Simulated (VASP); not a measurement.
A convergence study with VASP on PbS (rock salt): a few settings are varied, all else stays as given below, so the limit is that of these other settings. The cell's lengths are 1 % over those of the tabulated start and one atom is moved, so it is off equilibrium.

```xyz
2
Lattice="0.0000 2.9997 2.9997 2.9997 0.0000 2.9997 2.9997 2.9997 0.0000" Properties=species:S:1:pos:R:3 pbc="T T T"
Pb     0.0000     0.0000     0.0000
S      3.0603     2.9997     2.9997
```

These are PBEsol GGA, VASP's PBE PAW potentials (set 64) (plane waves; VASP) values and carry that method's errors. The last row used: 900 eV cut-off, 7×7×7 Γ-centred mesh, Gaussian smearing of 0.050 eV, potentials Pb_d S_h.

Unless said otherwise, spin-orbit coupling is left out, though it shifts the bands of the heavy elements here. Gaps are read on the run's 7×7×7 Γ-centred mesh, which misses the L point, where rock-salt PbS has its band edges, so they are well above the true gap at this level and only show how the settings shift them. Energies of different potentials or hybrids have different zeros.

```json
[
 {"setting": "ENCUT = 300, POTCAR Pb_d S", "E (eV/atom)": "-4.7181", "pressure (GPa)": "-3.11", "gap on the mesh (eV)": "0.952", "plane waves": "646"},
 {"setting": "ENCUT = 400, POTCAR Pb_d S", "E (eV/atom)": "-4.7187", "pressure (GPa)": "-2.65", "gap on the mesh (eV)": "0.952", "plane waves": "990"},
 {"setting": "ENCUT = 520, POTCAR Pb_d S", "E (eV/atom)": "-4.7187", "pressure (GPa)": "-2.67", "gap on the mesh (eV)": "0.952", "plane waves": "1468"},
 {"setting": "ENCUT = 700, POTCAR Pb_d S", "E (eV/atom)": "-4.7189", "pressure (GPa)": "-2.61", "gap on the mesh (eV)": "0.952", "plane waves": "2285"},
 {"setting": "ENCUT = 900, POTCAR Pb_d S", "E (eV/atom)": "-4.7190", "pressure (GPa)": "-2.61", "gap on the mesh (eV)": "0.952", "plane waves": "3338"},
 {"setting": "ENCUT = 300, POTCAR Pb S", "E (eV/atom)": "-4.7354", "pressure (GPa)": "-3.02", "gap on the mesh (eV)": "0.951", "plane waves": "646"},
 {"setting": "ENCUT = 400, POTCAR Pb S", "E (eV/atom)": "-4.7363", "pressure (GPa)": "-2.91", "gap on the mesh (eV)": "0.951", "plane waves": "990"},
 {"setting": "ENCUT = 520, POTCAR Pb S", "E (eV/atom)": "-4.7363", "pressure (GPa)": "-2.91", "gap on the mesh (eV)": "0.951", "plane waves": "1468"},
 {"setting": "ENCUT = 700, POTCAR Pb S", "E (eV/atom)": "-4.7364", "pressure (GPa)": "-2.89", "gap on the mesh (eV)": "0.951", "plane waves": "2285"},
 {"setting": "ENCUT = 900, POTCAR Pb S", "E (eV/atom)": "-4.7365", "pressure (GPa)": "-2.89", "gap on the mesh (eV)": "0.951", "plane waves": "3338"},
 {"setting": "ENCUT = 300, POTCAR Pb_d S_h", "E (eV/atom)": "-4.7192", "pressure (GPa)": "___", "gap on the mesh (eV)": "___", "plane waves": "646"},
 {"setting": "ENCUT = 400, POTCAR Pb_d S_h", "E (eV/atom)": "-4.7190", "pressure (GPa)": "-2.78", "gap on the mesh (eV)": "0.952", "plane waves": "990"},
 {"setting": "ENCUT = 520, POTCAR Pb_d S_h", "E (eV/atom)": "-4.7192", "pressure (GPa)": "-2.70", "gap on the mesh (eV)": "0.952", "plane waves": "1468"},
 {"setting": "ENCUT = 700, POTCAR Pb_d S_h", "E (eV/atom)": "-4.7194", "pressure (GPa)": "-2.61", "gap on the mesh (eV)": "0.952", "plane waves": "2285"},
 {"setting": "ENCUT = 900, POTCAR Pb_d S_h", "E (eV/atom)": "___", "pressure (GPa)": "___", "gap on the mesh (eV)": "0.952", "plane waves": "3338"}
]
```

Fill in the missing entries.

- ENCUT = 900, POTCAR Pb_d S_h, E (eV/atom): -4.7193
- ENCUT = 900, POTCAR Pb_d S_h, pressure (GPa): -2.62
- ENCUT = 300, POTCAR Pb_d S_h, pressure (GPa): -3.16
- ENCUT = 300, POTCAR Pb_d S_h, gap on the mesh (eV): 0.953

Left out are rungs that failed or repeat a setting and relaxations that didn't move; long series are thinned to 24 rows.

The compound is PbS in the rock salt structure. The cell was not relaxed at this level, it is distorted from the ideal structure.
